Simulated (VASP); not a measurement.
Calculation: PBE GGA, VASP's PBE PAW potentials (set 64) (plane waves; VASP).

VASP input:

File POSCAR:
```
CaSe(110) slab
1.0
  4.2175117898   0.0000000000   0.0000000000
  0.0000000000   5.9644625786   0.0000000000
  0.0000000000   0.0000000000  27.7651939299
Ca Se
6 6
Direct
  0.0000000000   0.0000000000   0.3101260000
  0.5000000000   0.5000000000   0.3860760000
  0.0000000000   0.0000000000   0.4620250000
  0.5000000000   0.5000000000   0.5379750000
  0.0000000000   0.0000000000   0.6139240000
  0.5000000000   0.5000000000   0.6898740000
  0.5000000000   0.0000000000   0.3860760000
  0.0000000000   0.5000000000   0.3101260000
  0.5000000000   0.0000000000   0.5379750000
  0.0000000000   0.5000000000   0.4620250000
  0.5000000000   0.0000000000   0.6898740000
  0.0000000000   0.5000000000   0.6139240000
```

**KPOINTS**
```
Regular mesh
0
G
 5 4 1
0 0 0
```

### INCAR
```
ALGO=Normal
DIPOL=0.5 0.5 0.5
EDIFF=1E-5
EDIFFG=-0.03
ENCUT=400
GGA=PE
IBRION=2
IDIPOL=3
ISIF=2
ISMEAR=0
LASPH=.TRUE.
LCHARG=.FALSE.
LDIPOL=.TRUE.
LMAXMIX=4
LREAL=.FALSE.
LWAVE=.TRUE.
NELM=100
NELMIN=4
NSW=50
PREC=Normal
SIGMA=0.05
SYSTEM=CaSe(110) slab
```

POTCAR, in this order: Ca_sv Se (PBE.64 set). Program: vasp_std.

Task: What will the output report for the number of irreducible k-points (NKPTS), largest plane-wave count, number of space-group operations, FFT grid (NGX, NGY, NGZ)?

Result: 
* **number of irreducible k-points (NKPTS)**: 9
* **largest plane-wave count**: 12736
* **number of space-group operations**: 8
* **FFT grid (NGX, NGY, NGZ)**: 24 × 30 × 140

The cell is a thin slab with vacuum, built from CaSe (rock salt): (110) face.
